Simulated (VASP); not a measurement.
Computed with LDA (Ceperley-Alder, Perdew-Zunger), VASP's LDA PAW potentials (set 64) (plane waves; VASP).

VASP input:

KPOINTS:
```
kpoints
0
G
6 6 6
```

**INCAR**
```
LWAVE = F
LMAXMIX = 4
ISIF = 3   # ions, shape and volume
SIGMA = 0.05   # width (eV)
EDIFF = 1E-6
ALGO = Normal
LCHARG = F
EDIFFG = -0.02   # ionic stop
LASPH = T
NSW = 40   # most ionic steps
ISMEAR = 0   # Gaussian
NELM = 100   # most electronic steps
ENCUT = 620
PREC = Accurate
PSTRESS = 100   # kbar
IBRION = 2
LREAL = F   # projection in real space or not
SYSTEM = SrTiO3
```

### POSCAR
```
SrTiO3
1.0
  3.8023018427   0.0000000000   0.0000000000
  0.0000000000   3.8023018427   0.0000000000
  0.0000000000   0.0000000000   3.8023018427
Sr Ti O
1 1 3
direct
  0.0000000000   0.0000000000   0.0000000000
  0.5000000000   0.5000000000   0.5000000000
  0.5000000000   0.0000000000   0.5000000000
  0.0000000000   0.5000000000   0.5000000000
  0.5000000000   0.5000000000   0.0000000000
```

POTCAR, in this order: Sr_sv Ti_sv O (LDA.64 set). Program: vasp_std.

Question: What does the run give for the energy per atom (σ→0), pressure, band gap (on the k-mesh)?

Answer: 
| Item | Value |
|---|---|
| energy per atom (σ→0) | -8.821 eV/atom |
| band gap (on the k-mesh) | 1.88 eV |
| pressure | 99.3 kbar |

File OSZICAR:
```
...
DAV:   9    -0.441062133688E+02    0.82190E-01   -0.40381E-01  1200   0.725E+00    0.796E-01
DAV:  10    -0.441085745426E+02   -0.23612E-02   -0.99308E-02  1384   0.250E+00    0.619E-01
DAV:  11    -0.441047801752E+02    0.37944E-02   -0.48581E-02  1360   0.165E+00    0.231E-01
DAV:  12    -0.441042310892E+02    0.54909E-03   -0.37743E-03  1256   0.683E-01    0.538E-02
DAV:  13    -0.441042482621E+02   -0.17173E-04   -0.24847E-04  1264   0.112E-01    0.215E-02
DAV:  14    -0.441042492145E+02   -0.95241E-06   -0.15796E-05  1424   0.252E-02    0.707E-03
DAV:  15    -0.441042485515E+02    0.66298E-06   -0.28871E-06   896   0.183E-02
   1 F= -.40673182E+02 E0= -.40673182E+02  d E =-.406732E+02
```

The compound is SrTiO3 in the cubic perovskite structure, the ideal cubic form; at ambient pressure the compound is cubic at room temperature and distorts only at low temperature. It was relaxed first under an external pressure of 10 GPa. With PSTRESS set, F and E0 in the last line of OSZICAR include the pressure-volume term (an enthalpy); the energy per atom in the answer doesn't.
